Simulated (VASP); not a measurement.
Method: PBE GGA with D3 dispersion (Becke-Johnson damping), VASP's PBE PAW potentials (set 64) (plane waves; VASP).

The input files of a VASP run:

### INCAR
```
! general
SYSTEM  = C, 3 layers
PREC    = Normal
ENCUT   = 500
LREAL   = F
LASPH   = T
SYMPREC = 1E-4

! electronic loop
EDIFF   = 1E-6
NELM    = 100
NELMIN  = 4
ALGO    = Normal

! smearing
ISMEAR  = 1
SIGMA   = 0.1

! functional
GGA     = PE
IVDW    = 12

! output
LWAVE   = F
LCHARG  = F
LORBIT  = 11
LVHAR   = T
```

### POSCAR
```
C, 3 layers
1
    2.4676310281     0.0000000000    -0.0000000000
   -1.2338155141     2.1370306533     0.0000000000
    0.0000000000     0.0000000000    22.5697581545
C
6
Direct
  1.0000000000   1.0000000000   0.3522799959
  0.6666670000   0.3333330000   0.3522368368
  0.0000000000   0.0000000000   0.6477200041
  0.0000000000   1.0000000000   0.5000000000
  0.6666670000   0.3333330000   0.6477631632
  0.3333330000   0.6666670000   0.5000000000
```

### KPOINTS
```
Automatic mesh
0
Gamma
12 12 1
0 0 0
```

POTCAR, in this order: C (PBE.64 set). Program: vasp_std. Read from the step before: WAVECAR.

The resulting files:

### OUTCAR
```
 ion  position               nearest neighbor table
   1  0.000  0.000  0.352-   2 1.42   2 1.42   2 1.42
   2  0.667  0.333  0.352-   1 1.42   1 1.42   1 1.42
   3  0.000  0.000  0.648-   5 1.42   5 1.42   5 1.42
   4  0.000  0.000  0.500-   6 1.42   6 1.42   6 1.42
   5  0.667  0.333  0.648-   3 1.42   3 1.42   3 1.42
   6  0.333  0.667  0.500-   4 1.42   4 1.42   4 1.42
  LATTYP: Found a hexagonal cell.
 ALAT       =     2.4676310281
 C/A-ratio  =     9.1463261312
 Subroutine PRICEL returns:
 Original cell was already a primitive cell.
 Subroutine GETGRP returns: Found 12 space group operations
The static configuration has the point symmetry D_3h.
The dynamic configuration has the point symmetry D_3h.
 Subroutine INISYM returns: Found 12 space group operations
 Subroutine IBZKPT returns following result:
 Found     19 irreducible k-points:

 Following reciprocal coordinates:
            Coordinates               Weight
  0.000000  0.000000  0.000000      1.000000
  0.083333  0.000000  0.000000      6.000000
  0.166667  0.000000  0.000000      6.000000
  0.250000 -0.000000  0.000000      6.000000
...
```

### OSZICAR
```
       N       E                     dE             d eps       ncg     rms          rms(c)
DAV:   1    -0.552825050137E+02   -0.55283E+02   -0.10537E-03   672   0.536E-01    0.966E-03
DAV:   2    -0.552824969521E+02    0.80616E-05   -0.56913E-05   800   0.573E-02    0.635E-03
DAV:   3    -0.552824952597E+02    0.16924E-05   -0.37923E-06   840   0.177E-02    0.241E-03
DAV:   4    -0.552824939005E+02    0.13592E-05   -0.24116E-06   656   0.106E-02    0.112E-03
DAV:   5    -0.552824937340E+02    0.16647E-06   -0.23002E-07   688   0.361E-03
   1 F= -.56076218E+02 E0= -.56075704E+02  d E =-.154293E-02
```

OUTCAR:
```
------------------------ aborting loop because EDIFF is reached ----------------------------------------
 Edisp (eV)   -0.79372
  FORCE on cell =-STRESS in cart. coord.  units (eV):
  Direction    XX          YY          ZZ          XY          YZ          ZX
  --------------------------------------------------------------------------------------
  Total      -0.16363    -0.16363     0.08404     0.00000    -0.00000     0.00000
  in kB      -2.20268    -2.20268     1.13134     0.00000    -0.00000     0.00000
  external pressure =       -1.09 kB  Pullay stress =        0.00 kB
  volume of cell :      119.02
      direct lattice vectors                 reciprocal lattice vectors
     2.467631028  0.000000000  0.000000000     0.405246971  0.233969503  0.000000000
    -1.233815514  2.137030653  0.000000000     0.000000000  0.467939006  0.000000000
     0.000000000  0.000000000 22.569758155     0.000000000  0.000000000  0.044307076
 POSITION                                       TOTAL-FORCE (eV/Angst)
 -----------------------------------------------------------------------------------
      0.00000      0.00000      7.95087         0.000000      0.000000     -0.014130
      1.23382      0.71234      7.94990        -0.000000      0.000000     -0.003294
      0.00000      0.00000     14.61888         0.000000      0.000000      0.014130
      0.00000      0.00000     11.28488         0.000000     -0.000000     -0.000000
      1.23382      0.71234     14.61986        -0.000000      0.000000      0.003294
     -0.00000      1.42469     11.28488         0.000000      0.000000     -0.000000
 -----------------------------------------------------------------------------------
    total drift:                               -0.000232      0.000134      0.000000
  FREE ENERGIE OF THE ION-ELECTRON SYSTEM (eV)
  ---------------------------------------------------
  free  energy   TOTEN  =       -56.0762180847 eV

  energy  without entropy=      -56.0746751500  energy(sigma->0) =      -56.07570377

 total charge

# of ion       s       p       d       tot
------------------------------------------
    1        0.863   1.784   0.000   2.647
    2        0.863   1.785   0.000   2.648
    3        0.863   1.784   0.000   2.647
    4        0.864   1.783   0.000   2.646
    5        0.863   1.785   0.000   2.648
    6        0.863   1.787   0.000   2.650
--------------------------------------------------
tot          5.178  10.708   0.000  15.886
```
(Selected blocks of OUTCAR.)

The cell is a sheet with vacuum, built from C (graphite).
